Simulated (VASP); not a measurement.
Consider the following.

```
CELL_PARAMETERS angstrom
      3.83589     0.00000     0.00000
      0.00000     3.83589     0.00000
      0.00000     0.00000     5.39315
ATOMIC_POSITIONS crystal
  Al 0.50000 0.50000 0.50000
  Ga 0.00000 0.00000 0.00000
  P  0.00000 0.50000 0.24960
  P  0.50000 0.00000 0.75040
```

Computed with LDA (Ceperley-Alder, Perdew-Zunger), VASP's LDA PAW potentials (set 64) (plane waves; VASP 6.6.1). Numerical set-up: 400 eV cut-off, 7×7×5 Γ-centred mesh, tetrahedra with Blöchl corrections, potentials Al Ga_d P.

The cores are frozen, which limits the accuracy of field gradients.

Problem. Give the principal components of the electric field gradient (V/Å²) and the asymmetry η at each nucleus, with the axes labelled so that |Vzz| ≥ |Vxx| ≥ |Vyy|.

Solution. 
```tsv
atom	Vxx	Vyy	Vzz	η
Al1	-0.2	-0.2	0.4	0.00
Ga2	-0.9	-0.9	1.7	0.00
P3	22.6	0.8	-23.3	0.94
P4	22.6	0.8	-23.3	0.94
```

The structure comes from a computed database's AlGaP2 entry (P-4m2); how it stands against other phases isn't given here. It was relaxed first.
